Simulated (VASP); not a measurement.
Output of a VASP run:

File OSZICAR:
```
...
DAV:   7    -0.819634304971E+02    0.22492E-04   -0.20038E-05  3318   0.330E-02    0.177E-02
DAV:   8    -0.819634063922E+02    0.24105E-04   -0.42338E-06  3108   0.170E-02    0.384E-03
DAV:   9    -0.819634004683E+02    0.59239E-05   -0.59189E-07  1670   0.731E-03    0.164E-03
DAV:  10    -0.819633995810E+02    0.88734E-06   -0.18918E-07  1572   0.283E-03
   4 F= -.81963400E+02 E0= -.81963314E+02  d E =-.366912E+00  mag=     7.2659
       N       E                     dE             d eps       ncg     rms          rms(c)
DAV:   1    -0.819684989523E+02   -0.50985E-02   -0.66842E-02  3308   0.312E+00    0.701E-01
DAV:   2    -0.819655077975E+02    0.29912E-02   -0.37227E-02  3388   0.239E+00    0.771E-01
DAV:   3    -0.819636631256E+02    0.18447E-02   -0.49470E-03  3402   0.897E-01    0.105E-01
DAV:   4    -0.819635067219E+02    0.15640E-03   -0.55151E-04  3572   0.175E-01    0.667E-02
DAV:   5    -0.819634770920E+02    0.29630E-04   -0.22026E-04  3286   0.119E-01    0.242E-02
DAV:   6    -0.819634674452E+02    0.96468E-05   -0.70273E-06  3208   0.174E-02    0.155E-02
DAV:   7    -0.819634610074E+02    0.64378E-05   -0.27913E-06  3192   0.123E-02    0.655E-03
DAV:   8    -0.819634503891E+02    0.10618E-04   -0.56384E-07  1618   0.610E-03    0.131E-03
DAV:   9    -0.819634482799E+02    0.21091E-05   -0.83505E-08  1568   0.279E-03    0.588E-04
DAV:  10    -0.819634481740E+02    0.10598E-06   -0.28030E-08  1566   0.124E-03
   5 F= -.81963448E+02 E0= -.81963439E+02  d E =-.366961E+00  mag=     7.2548
       N       E                     dE             d eps       ncg     rms          rms(c)
DAV:   1    -0.819672166533E+02   -0.37684E-02   -0.10957E-01  3214   0.248E+00    0.417E-01
DAV:   2    -0.819647909073E+02    0.24257E-02   -0.37243E-03  3384   0.546E-01    0.231E-01
DAV:   3    -0.819643258267E+02    0.46508E-03   -0.10092E-03  3352   0.282E-01    0.103E-01
DAV:   4    -0.819642287592E+02    0.97068E-04   -0.26211E-04  3418   0.114E-01    0.404E-02
DAV:   5    -0.819642891142E+02   -0.60355E-04   -0.29724E-05  3366   0.544E-02    0.293E-02
DAV:   6    -0.819643027380E+02   -0.13624E-04   -0.68479E-06  3212   0.206E-02    0.127E-02
DAV:   7    -0.819643095897E+02   -0.68518E-05   -0.15668E-06  2046   0.113E-02    0.415E-03
DAV:   8    -0.819643151185E+02   -0.55288E-05   -0.36109E-07  1572   0.606E-03    0.174E-03
DAV:   9    -0.819643160462E+02   -0.92773E-06   -0.11982E-07  1570   0.319E-03
   6 F= -.81964316E+02 E0= -.81964302E+02  d E =-.867872E-03  mag=     7.2591
       N       E                     dE             d eps       ncg     rms          rms(c)
DAV:   1    -0.819710464543E+02   -0.67313E-02   -0.23498E-01  3216   0.364E+00    0.613E-01
DAV:   2    -0.819657517606E+02    0.52947E-02   -0.79622E-03  3380   0.802E-01    0.338E-01
DAV:   3    -0.819648470523E+02    0.90471E-03   -0.21265E-03  3382   0.405E-01    0.151E-01
DAV:   4    -0.819646797695E+02    0.16728E-03   -0.55013E-04  3416   0.163E-01    0.581E-02
DAV:   5    -0.819647724667E+02   -0.92697E-04   -0.62645E-05  3364   0.776E-02    0.422E-02
DAV:   6    -0.819647892252E+02   -0.16758E-04   -0.14318E-05  3232   0.302E-02    0.194E-02
DAV:   7    -0.819648012265E+02   -0.12001E-04   -0.31776E-06  2818   0.148E-02    0.625E-03
DAV:   8    -0.819648091998E+02   -0.79732E-05   -0.55389E-07  1582   0.773E-03    0.256E-03
DAV:   9    -0.819648106064E+02   -0.14067E-05   -0.17606E-07  1572   0.405E-03    0.126E-03
DAV:  10    -0.819648099297E+02    0.67671E-06   -0.62141E-08  1572   0.247E-03
   7 F= -.81964810E+02 E0= -.81964759E+02  d E =-.136176E-02  mag=     7.2679
```

### OUTCAR
```
------------------------ aborting loop because EDIFF is reached ----------------------------------------
  FORCE on cell =-STRESS in cart. coord.  units (eV):
  Direction    XX          YY          ZZ          XY          YZ          ZX
  --------------------------------------------------------------------------------------
  Total        0.0625817      0.0625817      0.0630321      0.0000000      0.0000000     -0.0000000
  in kB        1.1777675      1.1777675      1.1862446      0.0000000      0.0000000     -0.0000000
  external PRESSURE =       1.1805932 kB  Pullay stress =       0.0000000 kB
  volume of cell :       85.13
      direct lattice vectors                 reciprocal lattice vectors
     2.068328769 -3.582450597 -0.000000000     0.241741065 -0.139569266  0.000000000
     2.068328769  3.582450597  0.000000000     0.241741065  0.139569266  0.000000000
    -0.000000000 -0.000000000  5.744717365     0.000000000 -0.000000000  0.174072968
 POSITION                                       TOTAL-FORCE (eV/Angst)
 -----------------------------------------------------------------------------------
     -0.00000     -0.00000      2.87236         0.000000     -0.000000      0.000000
     -0.00000     -0.00000      5.74472         0.000000     -0.000000      0.000000
      2.06833      1.19415      1.43618        -0.000000     -0.000000     -0.000000
      2.06833     -1.19415      4.30854         0.000000      0.000000      0.000000
 -----------------------------------------------------------------------------------
    total drift:                                0.000000      0.000000      0.000000
  FREE ENERGIE OF THE ION-ELECTRON SYSTEM (eV)
  ---------------------------------------------------
  free  energy   TOTEN  =       -81.9648099297 eV

  energy  without entropy=      -81.9646558948  energy(sigma->0) =      -81.96475858

 total charge

# of ion       s       p       d       tot
------------------------------------------
    1        0.296   6.226   4.980  11.502
    2        0.296   6.226   4.980  11.502
    3        1.127   1.317   0.040   2.484
    4        1.127   1.317   0.040   2.484
--------------------------------------------------
tot          2.846  15.085  10.041  27.972

 magnetization (x)

# of ion       s       p       d       tot
------------------------------------------
    1        0.043   0.032   3.703   3.778
    2        0.043   0.032   3.703   3.778
    3        0.012  -0.203   0.004  -0.187
    4        0.012  -0.203   0.004  -0.187
--------------------------------------------------
tot          0.110  -0.341   7.415   7.183

 reached required accuracy - stopping structural energy minimisation
```
(Selected blocks of OUTCAR.)

**POSCAR**
```
MnSb
1
    1.9801703811    -3.4297557799    -0.0000000000
    1.9801703811     3.4297557799     0.0000000000
   -0.0000000000    -0.0000000000     5.4579746104
Mn Sb
2 2
Direct
  0.0000000000   1.0000000000   0.5000000000
  0.0000000000   1.0000000000   0.0000000000
  0.3333330000   0.6666670000   0.2500000000
  0.6666670000   0.3333330000   0.7500000000
```

Question: Reconstruct the remaining input files.

Answer: This is not unique; one that fits is the input of the run itself, r2SCAN meta-GGA, plane waves, VASP's PBE PAW potentials (set 64).

KPOINTS:
```
Automatic mesh
0
Gamma
8 8 5
0 0 0
```

### INCAR
```
! general
SYSTEM  = MnSb
PREC    = Accurate
ENCUT   = 400
LREAL   = F
LASPH   = T

! electronic loop
EDIFF   = 1E-6
NELM    = 100
ALGO    = Normal
LMAXMIX = 4
LMIXTAU = T

! smearing
ISMEAR  = 1
SIGMA   = 0.1

! functional
METAGGA = R2SCAN

! spin
ISPIN   = 2
MAGMOM  = 2*3.6 2*0.0

! ions
IBRION  = 2
NSW     = 60
ISIF    = 3
EDIFFG  = -0.02

! output
LWAVE   = F
LCHARG  = F
LORBIT  = 10
```

POTCAR, in this order: Mn_pv Sb (PBE.64 set). Program: vasp_std.

Energy and stress use the plane-wave basis of the starting cell. The moments were started parallel, and other spin orders were not tried in this run.

The compound is MnSb in the NiAs type structure. This run relaxes it. Symmetry was kept, so distortions that lower it aren't found. The start is the result of an earlier pass.
